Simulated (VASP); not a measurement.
These are PBE GGA, VASP's PBE PAW potentials (set 64) (plane waves; VASP 6.6.1) values and carry that method's errors.

A VASP calculation is set up with these files.

File KPOINTS:
```
Automatic mesh
0
Gamma
4 4 1
0 0 0
```

INCAR:
```
LVHAR=.TRUE.
NELMIN=4
SYMPREC=1E-4
SYSTEM=Ge on Ti
ALGO=Normal   # blocked Davidson
GGA=PE   # PBE
SIGMA=0.1   # width (eV)
LWAVE=.FALSE.
LMAXMIX=4
LDIPOL=.TRUE.
LORBIT=11
LCHARG=.FALSE.
NELM=100   # most electronic steps
IDIPOL=3
ISMEAR=1   # Methfessel-Paxton
DIPOL=0.5 0.5 0.5
PREC=Normal
EDIFF=1E-6   # SCF stop (eV)
ENCUT=350
LREAL=Auto   # projection in real space or not
LASPH=.TRUE.
```

**POSCAR**
```
Ge on Ti
1
    8.0016200000     0.0000000000     0.0000000000
   -4.0008100000     6.9296060000     0.0000000000
    0.0000000000     0.0000000000    31.5699580000
Ti Ge
28 24
Direct
  0.2361167439   0.0485383089   0.2448756318
  0.2473591222   0.0487670552   0.3831654908
  0.1917032323   0.2419781205   0.3113414125
  0.1901322711   0.2242062795   0.4477514290
  0.3804136045   0.4759159675   0.2448265751
  0.3847563234   0.4954912621   0.3861473743
  0.3333330000   0.6666670000   0.3125968691
  0.3333330000   0.6666670000   0.4603429070
  0.5240840325   0.9044976369   0.2448265751
  0.5045087379   0.8892650614   0.3861473743
  0.4817643980   0.0967399764   0.3108321479
  0.4751381027   0.0891823000   0.4543976206
  0.6666670000   0.3333330000   0.2443107227
  0.6666670000   0.3333330000   0.3854126774
  0.6149755784   0.5182356020   0.3108321479
  0.6140441973   0.5248618973   0.4543976206
  0.8124215650   0.7638832561   0.2448756318
  0.8014079331   0.7526408778   0.3831654908
  0.7580218795   0.9497251118   0.3113414125
  0.7757937205   0.9659259916   0.4477514290
  0.9514616911   0.1875784350   0.2448756318
  0.9512329448   0.1985920669   0.3831654908
  0.9032600236   0.3850244216   0.3108321479
  0.9108177000   0.3859558027   0.4543976206
  0.0955023631   0.6195863955   0.2448265751
  0.1107349386   0.6152436766   0.3861473743
  0.0502748882   0.8082967677   0.3113414125
  0.0340740084   0.8098677289   0.4477514290
  0.4846952471   0.4841804606   0.5556889739
  0.1564669081   0.3531967357   0.5204802135
  0.3333330000   0.6666670000   0.6612857205
  0.5005487826   0.4983169437   0.6357683844
  0.1694533299   0.3345606384   0.7687329440
  0.3333330000   0.6666670000   0.7416641163
  0.5158195394   0.0005147865   0.5556889739
  0.1967308276   0.8435330919   0.5204802135
  0.3248785797   0.1619330426   0.6614705500
  0.5016830563   0.0022318388   0.6357683844
  0.1651083085   0.8305466701   0.7687329440
  0.3320603346   0.1637071208   0.7422544508
  0.9994852135   0.5153047529   0.5556889739
  0.6666670000   0.3333330000   0.5204214617
  0.8370534629   0.6751214203   0.6614705500
  0.9977681612   0.4994512174   0.6357683844
  0.6666670000   0.3333330000   0.7681568220
  0.8316457862   0.6679396654   0.7422544508
  0.0000000000   0.0000000000   0.5428776194
  0.6468032643   0.8032691724   0.5204802135
  0.8380669574   0.1629465371   0.6614705500
  0.0000000000   0.0000000000   0.6293134880
  0.6654393616   0.8348916915   0.7687329440
  0.8362928792   0.1683542138   0.7422544508
```

POTCAR, in this order: Ti Ge (PBE.64 set). Program: vasp_std. Read from the step before: WAVECAR.

Output

OSZICAR:
```
       N       E                     dE             d eps       ncg     rms          rms(c)
DAV:   1    -0.313075473533E+03   -0.31308E+03   -0.41496E-01  1968   0.124E+00    0.213E+00
DAV:   2    -0.407537576474E+03   -0.94462E+02   -0.49650E+02  1928   0.466E+01    0.407E+01
DAV:   3    -0.308561405071E+03    0.98976E+02   -0.28740E+02  1575   0.320E+01    0.987E+00
DAV:   4    -0.312924154232E+03   -0.43627E+01   -0.78362E+01  1584   0.130E+01    0.347E+00
DAV:   5    -0.312853986869E+03    0.70167E-01   -0.88215E+00  1560   0.585E+00    0.176E+00
DAV:   6    -0.312926902865E+03   -0.72916E-01   -0.16740E+00  1464   0.248E+00    0.670E-01
DAV:   7    -0.312936815037E+03   -0.99122E-02   -0.27493E-01  1504   0.116E+00    0.840E-01
DAV:   8    -0.312927229562E+03    0.95855E-02   -0.34735E-02  1512   0.443E-01    0.437E-01
DAV:   9    -0.312925939677E+03    0.12899E-02   -0.55032E-03  1728   0.153E-01    0.350E-01
DAV:  10    -0.312925143105E+03    0.79657E-03   -0.89857E-03  1544   0.196E-01    0.279E-01
DAV:  11    -0.312924728779E+03    0.41433E-03   -0.69108E-03  1536   0.194E-01    0.210E-01
DAV:  12    -0.312924214914E+03    0.51386E-03   -0.18970E-03  1520   0.102E-01    0.134E-01
DAV:  13    -0.312923967230E+03    0.24768E-03   -0.48910E-04  1592   0.536E-02    0.770E-02
DAV:  14    -0.312923898383E+03    0.68848E-04   -0.24771E-04  1560   0.362E-02    0.496E-02
DAV:  15    -0.312923895239E+03    0.31433E-05   -0.10944E-04  1496   0.249E-02    0.460E-02
DAV:  16    -0.312923889612E+03    0.56276E-05   -0.11549E-04  1528   0.257E-02    0.455E-02
DAV:  17    -0.312923877740E+03    0.11872E-04   -0.94559E-05  1576   0.219E-02    0.374E-02
DAV:  18    -0.312923859475E+03    0.18265E-04   -0.57612E-05  1536   0.143E-02    0.246E-02
DAV:  19    -0.312923854320E+03    0.51545E-05   -0.20970E-05  1496   0.101E-02    0.163E-02
DAV:  20    -0.312923851844E+03    0.24764E-05   -0.10387E-05  1320   0.706E-03    0.110E-02
DAV:  21    -0.312923853213E+03   -0.13689E-05   -0.72195E-06  1288   0.630E-03    0.123E-02
DAV:  22    -0.312923850468E+03    0.27448E-05   -0.50907E-06   984   0.547E-03    0.655E-03
DAV:  23    -0.312923849810E+03    0.65847E-06   -0.27127E-06   800   0.344E-03
   1 F= -.31292385E+03 E0= -.31292171E+03  d E =-.641961E-02
```

OUTCAR:
```
------------------------ aborting loop because EDIFF is reached ----------------------------------------
  FORCE on cell =-STRESS in cart. coord.  units (eV):
  Direction    XX          YY          ZZ          XY          YZ          ZX
  --------------------------------------------------------------------------------------
  Total      -10.8731713    -10.8731707      1.8914532      0.0000010      0.0000000      0.0000000
  in kB       -9.9519078     -9.9519072      1.7311939      0.0000009      0.0000000      0.0000000
  external PRESSURE =      -6.0575404 kB  Pullay stress =       0.0000000 kB
  volume of cell :     1750.49
      direct lattice vectors                 reciprocal lattice vectors
     8.001620000  0.000000000  0.000000000     0.124974693  0.072154174  0.000000000
    -4.000810000  6.929606000  0.000000000     0.000000000  0.144308349  0.000000000
     0.000000000  0.000000000 31.569958000     0.000000000  0.000000000  0.031675684
 POSITION                                       TOTAL-FORCE (eV/Angst)
 -----------------------------------------------------------------------------------
      1.69512      0.33635      7.73071        -0.014555      0.007190      0.203604
      1.78417      0.33794     12.09652         0.020752      0.023789     -0.152560
      0.56583      1.67681      9.82904        -0.051868      0.035856     -0.133281
      0.62436      1.55366     14.13549        -0.054041      0.129408      0.236187
      1.13988      3.29791      7.72916        -0.070952      0.015011      0.088477
      1.09631      3.43356     12.19066         0.056994      0.005526      0.109759
     -0.00000      4.61974      9.86867         0.000000     -0.000000     -0.397847
     -0.00000      4.61974     14.53301         0.000000     -0.000000     -0.148127
      0.57480      6.26781      7.72916         0.022476     -0.068952      0.088477
      0.47911      6.16226     12.19066        -0.033283      0.046595      0.109759
      3.46786      0.67037      9.81296         0.045735      0.017274     -0.200621
      3.44507      0.61800     14.34531         0.075650      0.105898     -0.020957
      4.00081      2.30987      7.71288         0.000000     -0.000000     -0.015765
      4.00081      2.30987     12.16746         0.000000     -0.000000      0.175720
      2.84744      3.59117      9.81296        -0.007908     -0.048245     -0.200621
      2.81348      3.63709     14.34531         0.053885     -0.118463     -0.020957
      3.44454      5.29341      7.73071         0.013504      0.009010      0.203604
      3.40139      5.21550     12.09652         0.010226     -0.029866     -0.152560
      2.26573      6.58122      9.82904        -0.005118     -0.062847     -0.133281
      2.34312      6.69349     14.13549        -0.085050     -0.111505      0.236187
      6.86277      1.29984      7.73071         0.001051     -0.016200      0.203604
      6.81688      1.37616     12.09652        -0.030978      0.006077     -0.152560
      5.68713      2.66807      9.81296        -0.037827      0.030971     -0.200621
      5.74388      2.67452     14.34531        -0.129535      0.012566     -0.020957
     -1.71467      4.29349      7.72916         0.048476      0.053941      0.088477
     -1.57541      4.26340     12.19066        -0.023711     -0.052121      0.109759
     -2.83156      5.60118      9.82904         0.056986      0.026991     -0.133281
     -2.96748      5.61206     14.13549         0.139092     -0.017903      0.236187
      1.94123      3.35518     17.54308         0.083466     -0.113620     -0.089106
     -0.16108      2.44751     16.43154         0.022248     -0.051872      0.086531
     -0.00000      4.61974     20.87676         0.000000     -0.000000     -0.085986
      2.01153      3.45314     20.07118        -0.008500      0.014154      0.077816
      0.01739      2.31837     24.26887         0.013791     -0.031801      0.087230
     -0.00000      4.61974     23.41431         0.000000     -0.000000      0.030076
      4.12533      0.00357     17.54308         0.056665      0.129094     -0.089106
     -1.80065      5.84535     16.43154        -0.056047      0.006668      0.086531
      1.95169      1.12213     20.88260         0.081825      0.031649     -0.089659
      4.00535      0.01547     20.07118        -0.008008     -0.014438      0.077816
     -2.00173      5.75536     24.26887        -0.034436      0.003957      0.087230
      2.00206      1.13443     23.43294         0.003715     -0.002457      0.017722
      5.93586      3.57086     17.54308        -0.140131     -0.015474     -0.089106
      4.00081      2.30987     16.42968         0.000000     -0.000000      0.106682
      3.99675      4.67833     20.88260        -0.013504     -0.086687     -0.089659
      5.98555      3.46100     20.07118         0.016508      0.000284      0.077816
      4.00081      2.30987     24.25068         0.000000     -0.000000      0.069805
      3.98221      4.62856     23.43294        -0.003986     -0.001988      0.017722
      0.00000      0.00000     17.13862         0.000000     -0.000000     -0.281599
      1.96175      5.56634     16.43154         0.033798      0.045204      0.086531
      6.05398      1.12916     20.88260        -0.068321      0.055038     -0.089659
      0.00000      0.00000     19.86740         0.000000     -0.000000     -0.116383
      1.98435      5.78547     24.26887         0.020645      0.027844      0.087230
      6.01814      1.16663     23.43294         0.000271      0.004446      0.017722
 -----------------------------------------------------------------------------------
    total drift:                                0.000175     -0.000106     -0.058125
  FREE ENERGIE OF THE ION-ELECTRON SYSTEM (eV)
  ---------------------------------------------------
  free  energy   TOTEN  =      -312.9238498095 eV

  energy  without entropy=     -312.9174301976  energy(sigma->0) =     -312.92170994

 total charge

# of ion       s       p       d       tot
------------------------------------------
    1        0.540   0.424   2.326   3.290
    2        0.543   0.581   2.372   3.496
    3        0.540   0.582   2.361   3.483
    4        0.527   0.550   2.413   3.490
    5        0.542   0.415   2.338   3.295
    6        0.548   0.605   2.368   3.521
    7        0.549   0.616   2.369   3.535
    8        0.475   0.507   2.317   3.300
    9        0.542   0.415   2.338   3.295
   10        0.548   0.605   2.368   3.521
   11        0.546   0.600   2.367   3.513
   12        0.494   0.509   2.339   3.342
   13        0.545   0.419   2.338   3.302
   14        0.525   0.581   2.305   3.410
   15        0.546   0.600   2.367   3.513
   16        0.494   0.509   2.339   3.342
   17        0.540   0.424   2.326   3.290
   18        0.543   0.581   2.372   3.496
   19        0.540   0.582   2.361   3.483
   20        0.527   0.550   2.413   3.490
   21        0.540   0.424   2.326   3.290
   22        0.543   0.581   2.372   3.496
   23        0.546   0.600   2.367   3.513
   24        0.494   0.509   2.339   3.342
   25        0.542   0.415   2.338   3.295
   26        0.548   0.605   2.368   3.521
   27        0.540   0.582   2.361   3.483
   28        0.527   0.550   2.413   3.490
   29        1.182   1.110   0.058   2.349
   30        1.142   1.240   0.056   2.438
   31        1.154   1.192   0.059   2.405
   32        1.154   1.201   0.056   2.411
...
```
(Selected blocks of OUTCAR.)

This is a single-point run, and its electronic steps converged. The atoms are not fully relaxed: forces reach 0.40 eV/Å.

The cell is a stack of two materials, Ge on Ti, strained to share one in-plane lattice.
